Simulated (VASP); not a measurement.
Set up this calculation in VASP 6.6.1, as the native input.

```yaml
Task: single point
Functional: PBE
Potentials_or_basis: VASP PAW PBE potentials, release 64 (Ni, N)
Cutoff: 520 eV
k_mesh: 7 × 7 × 7
Occupations: gaussian, width 0.05 eV
Spin: collinear spin, ferromagnetic start
Starting_moments: "[1.0, 0.0] μB"
Fixed_moment: 3 μB
Hubbard_terms: Ni d U = 4 eV
Further_INCAR_settings: ALGO = Normal; EDIFF = 1e-07
```

The structure of NiN lies in POSCAR:

```
NiN
1.0
    2.5885020200      0.0000000000      0.0000000000
    0.0000000000      2.5885020200      0.0000000000
    0.0000000000      0.0000000000      2.5885020200
Ni N
1 1
Direct
    0.0000000000      0.0000000000      0.0000000000
    0.5000000000      0.5000000000      0.5000000000
```

The cell comes from a database or a generator and needn't be the stable form of this composition.

One way to write it, as run:

INCAR

```
SYSTEM = NiN
ALGO = Normal ; EDIFF = 1E-7
ENCUT = 520 ; GGA = PE
ISIF = 2 ; ISMEAR = 0
ISPIN = 2 ; LASPH = .TRUE.
LCHARG = .FALSE. ; LDAU = .TRUE.
LDAUJ = 0 0 ; LDAUL = 2 -1
LDAUPRINT = 1 ; LDAUTYPE = 2
LDAUU = 4 0 ; LMAXMIX = 4
LORBIT = 11 ; LREAL = .FALSE.
LWAVE = .FALSE. ; MAGMOM = 1 0
NELM = 150 ; NUPDOWN = 3
PREC = Accurate ; SIGMA = 0.05
```

KPOINTS

```
k-points
0
G
  7 7 7
  0 0 0
```

Potentials or basis: VASP PAW PBE potentials, release 64 (Ni, N).

The run is started by

```console
$ cat potpaw_PBE.64/Ni/POTCAR potpaw_PBE.64/N/POTCAR > POTCAR
$ mpirun -np 1 vasp_std > vasp.out
```

It gave:

```json
{
 "Pressure": "3.0 GPa",
 "Net moment": "3.00 μB per cell",
 "Site moments": "Ni +1.57; N +1.13 μB",
 "Valence electrons inside the program's atomic spheres": "Ni 9.14; N 3.54"
}
```

Caveat: the moment is held away from its start; the total moment is fixed, so each spin has its own Fermi level; a cell with one magnetic atom can't hold antiferromagnetic order, which such compounds often take.

Run time: 9.7 s on 1 thread of AMD EPYC 9R14 (Zen 4), on a shared host, peak memory 0.1 GiB.
